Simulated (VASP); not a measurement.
Method: PBE GGA, VASP's PBE PAW potentials (set 64) (plane waves; VASP).

The input files of a VASP run:

**INCAR**
```
SYSTEM = HgS
PREC = Accurate; ENCUT = 400; LREAL = .False.
LASPH = .True.
EDIFF = 1E-6; NELM = 100; ALGO = Normal
IMIX = 4; AMIX = 1.0; BMIX = 0.0001
LMAXMIX = 6
ISMEAR = 0; SIGMA = 0.05
GGA = PE
ISIF = 2
LWAVE = .False.; LCHARG = .False.
```

KPOINTS:
```
Automatic
0
gamma
  7 7 7
0 0 0
```

**POSCAR**
```
HgS
2.98350
  0.0000000000   1.0000000000   1.0000000000
  1.0000000000   0.0000000000   1.0000000000
  1.0000000000   1.0000000000   0.0000000000
Hg S
1 1
Cart
  0.0000000000   0.0000000000   0.0000000000
  0.5000000000   0.5000000000   0.5000000000
```

POTCAR, in this order: Hg S (PBE.64 set). Program: vasp_std.

What VASP printed:

**OSZICAR**
```
       N       E                     dE             d eps       ncg     rms          rms(c)
DAV:   1     0.997767804506E+02    0.99777E+02   -0.75196E+03   520   0.997E+02
DAV:   2    -0.773645866695E+00   -0.10055E+03   -0.96489E+02   595   0.264E+02
DAV:   3    -0.496771758651E+01   -0.41941E+01   -0.41762E+01   615   0.557E+01
DAV:   4    -0.499959826604E+01   -0.31881E-01   -0.31875E-01   600   0.501E+00
DAV:   5    -0.500007749578E+01   -0.47923E-03   -0.47923E-03   615   0.604E-01    0.963E+00
DAV:   6    -0.568919111326E+01   -0.68911E+00   -0.86082E+00   745   0.453E+01    0.120E+01
DAV:   7    -0.452698688738E+01    0.11622E+01   -0.31767E+00   555   0.240E+01    0.466E+00
DAV:   8    -0.456276082394E+01   -0.35774E-01   -0.53630E-01   520   0.528E+00    0.111E+00
DAV:   9    -0.455167102161E+01    0.11090E-01   -0.30956E-02   550   0.140E+00    0.529E-01
DAV:  10    -0.455116481504E+01    0.50621E-03   -0.55061E-03   545   0.103E+00    0.392E-01
DAV:  11    -0.455099661295E+01    0.16820E-03   -0.13909E-03   590   0.487E-01    0.120E-01
DAV:  12    -0.455093389990E+01    0.62713E-04   -0.18616E-04   643   0.176E-01    0.332E-02
DAV:  13    -0.455093569330E+01   -0.17934E-05   -0.21451E-05   575   0.370E-02    0.211E-02
DAV:  14    -0.455093609498E+01   -0.40169E-06   -0.40313E-07   290   0.839E-03
   1 F= -.45509361E+01 E0= -.45508237E+01  d E =-.224873E-03
```

### OUTCAR
```
------------------------ aborting loop because EDIFF is reached ----------------------------------------
  FORCE on cell =-STRESS in cart. coord.  units (eV):
  Direction    XX          YY          ZZ          XY          YZ          ZX
  --------------------------------------------------------------------------------------
  Total        0.2818388      0.2818388      0.2818388      0.0000000     -0.0000000      0.0000000
  in kB        8.5016509      8.5016509      8.5016509      0.0000000     -0.0000000      0.0000000
  external PRESSURE =       8.5016509 kB  Pullay stress =       0.0000000 kB
  volume of cell :       53.11
      direct lattice vectors                 reciprocal lattice vectors
     0.000000000  2.983500000  2.983500000    -0.167588403  0.167588403  0.167588403
     2.983500000  0.000000000  2.983500000     0.167588403 -0.167588403  0.167588403
     2.983500000  2.983500000  0.000000000     0.167588403  0.167588403 -0.167588403
  FREE ENERGIE OF THE ION-ELECTRON SYSTEM (eV)
  ---------------------------------------------------
  free  energy   TOTEN  =        -4.5509360950 eV

  energy  without entropy=       -4.5507112220  energy(sigma->0) =       -4.55082366
```
(Selected blocks of OUTCAR.)

The compound is HgS in the zinc blende structure, metacinnabar; cinnabar is the stable form. The cell was not relaxed at this level. The run is one of a series of settings (AMIX = 1.0, BMIX = 0.0001, IMIX = 4 against the base run), some of them coarse on purpose.
